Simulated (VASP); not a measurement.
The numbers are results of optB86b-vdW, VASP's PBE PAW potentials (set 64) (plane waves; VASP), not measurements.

VASP ran on this input.

File KPOINTS:
```
Automatic mesh
0
Gamma
12 12 12
0 0 0
```

**INCAR**
```
# general
SYSTEM  =HgS
PREC    =Accurate
ENCUT   =520
LREAL   =.FALSE.
LASPH   =.TRUE.

# electronic loop
EDIFF   =1E-7
NELM    =100
ALGO    =Normal
LMAXMIX =6

# smearing
ISMEAR  =-5

# functional
GGA     =MK
LUSE_VDW=.TRUE.
AGGAC   =0.0
PARAM1  =0.1234
PARAM2  =1.0

# ions
ISIF    =2

# output
LWAVE   =.FALSE.
LCHARG  =.TRUE.
LORBIT  =11
NEDOS   =601
```

File POSCAR:
```
HgS
1
    0.0000000000     2.9741922798     2.9741922798
    2.9741922798     0.0000000000     2.9741922798
    2.9741922798     2.9741922798     0.0000000000
Hg S
1 1
Direct
  0.0000000000   0.0000000000   0.0000000000
  0.2500000000   0.2500000000   0.2500000000
```

POTCAR, in this order: Hg S (PBE.64 set). Program: vasp_std.

**Question.** What will the output report for the number of irreducible k-points (NKPTS), largest plane-wave count, number of space-group operations, FFT grid (NGX, NGY, NGZ)?

**Answer.** 
The number of irreducible k-points (NKPTS) is 72 and the largest plane-wave count is 1430. The number of space-group operations is 24 and the FFT grid (NGX, NGY, NGZ) is 32 × 32 × 32.

The compound is HgS in the zinc blende structure, metacinnabar; cinnabar is the stable form. It was relaxed first, which changed the volume by +5 %.
